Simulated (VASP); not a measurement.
A cell of PbF₂ (fluorite) near equilibrium:

```yaml
crystal:
  lattice:
    - [0.00000, 2.99706, 2.99706]
    - [2.99706, 0.00000, 2.99706]
    - [2.99706, 2.99706, 0.00000]
  atoms:
    - { symbol: Pb, position: [0.00000, 0.00000, 0.00000] }
    - { symbol: F, position: [0.25000, 0.25000, 0.25000] }
    - { symbol: F, position: [0.75000, 0.75000, 0.75000] }
```

All values below come from PBE GGA, VASP's PBE PAW potentials (set 64) (plane waves; VASP).

Unless said otherwise, spin-orbit coupling is left out, though it shifts the bands of the heavy elements here.

```
run               ΔE (meV/atom)    σxx    σyy    σzz  largest shear component, with its sign (GPa)  largest force (eV/Å)  gap (eV)
----------------  -------------  -----  -----  -----  --------------------------------------------  --------------------  --------
as it is                    0.0  -0.02  -0.02  -0.02                                          0.00                 0.000      4.43
after one change            0.9   0.03   0.01   0.01                                         -0.33                 0.114      4.39
```
Stress is in GPa, positive when the cell is compressed; gaps are those on the k-mesh, and 0.00 means metallic.

Problem. Name the change that produced these shifts.
A) atom 2 (F) moved by -0.150 Å along x
B) isotropic strain of +0.5 %
C) atom 2 (F) moved by 0.050 Å along x
D) isotropic strain of -1.5 %

Solution. C, atom 2 (F) moved by 0.050 Å along x

The compound is PbF2 in the fluorite structure, the β form.
